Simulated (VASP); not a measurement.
Calculation: PBE GGA, VASP's PBE PAW potentials (set 64) (plane waves; VASP 6.6.1).

The input files of a VASP run:

### POSCAR
```
TaS2
1
    3.4667550000     0.0000000000     0.0000000000
   -1.7333770000     3.0022980000     0.0000000000
    0.0000000000     0.0000000000     6.3209460000
Ta S
1 2
Direct
  0.0000000000   0.0000000000   0.0000000000
  0.6666670000   0.3333330000   0.7542800000
  0.3333330000   0.6666670000   0.2457200000
```

**KPOINTS**
```
Automatic mesh
0
Gamma
9 9 4
0 0 0
```

### INCAR
```
SYSTEM=TaS2
PREC=Accurate; ENCUT=300; LREAL=.FALSE.
LASPH=.TRUE.
EDIFF=1E-8; NELM=100; ALGO=Normal
LMAXMIX=6
ISMEAR=-1; SIGMA=0.1
GGA=PE
IBRION=8; NSW=1; ISIF=2
LWAVE=.FALSE.; LCHARG=.FALSE.
LEPSILON=.FALSE.
```

POTCAR, in this order: Ta_pv S (PBE.64 set). Program: vasp_std.

Output

**OUTCAR**
```


   1 f  =    9.981920 THz    62.718250 2PiTHz  332.960997 cm-1    41.281884 meV

   2 f  =    9.877000 THz    62.059024 2PiTHz  329.461269 cm-1    40.847973 meV

   3 f  =    6.877802 THz    43.214506 2PiTHz  229.418790 cm-1    28.444292 meV

   4 f  =    6.877801 THz    43.214499 2PiTHz  229.418751 cm-1    28.444287 meV

   5 f  =    5.192871 THz    32.627774 2PiTHz  173.215548 cm-1    21.475981 meV

   6 f  =    5.192871 THz    32.627768 2PiTHz  173.215519 cm-1    21.475978 meV

   7 f/i=    0.001172 THz     0.007365 2PiTHz    0.039097 cm-1     0.004847 meV

   8 f/i=    0.001245 THz     0.007822 2PiTHz    0.041527 cm-1     0.005149 meV

   9 f/i=    0.001245 THz     0.007822 2PiTHz    0.041527 cm-1     0.005149 meV

 ELASTIC MODULI CONTR FROM IONIC RELAXATION (kBar)
 Direction    XX          YY          ZZ          XY          YZ          ZX
 --------------------------------------------------------------------------------
 XX        -381.8205   -223.2557   -681.7987     -0.0001    242.0027      0.0001
 YY        -223.2557   -381.8206   -681.7988     -0.0001   -242.0027     -0.0000
 ZZ        -681.7987   -681.7988  -1536.4990     -0.0001     -0.0000      0.0000
 XY          -0.0001     -0.0001     -0.0001    -79.2825     -0.0000    220.5095
 YZ         242.0027   -242.0027     -0.0000     -0.0000   -738.6920     -0.0001
 ZX           0.0001     -0.0000      0.0000    220.5095     -0.0001   -613.3062
 --------------------------------------------------------------------------------
```
(Selected blocks of OUTCAR.)

At this cut-off the stress carries a Pulay error, which pulls relaxed volumes low.

The structure comes from a computed database's TaS2 entry; how it stands against other phases isn't given here. The cell was not relaxed at this level. The run is one of a series of settings (EDIFF = 1E-8, IBRION = 8, LEPSILON = .FALSE., NSW = 1 against the base run), some of them coarse on purpose. The electron count is odd and the run is not spin-polarised, which forces a metal.
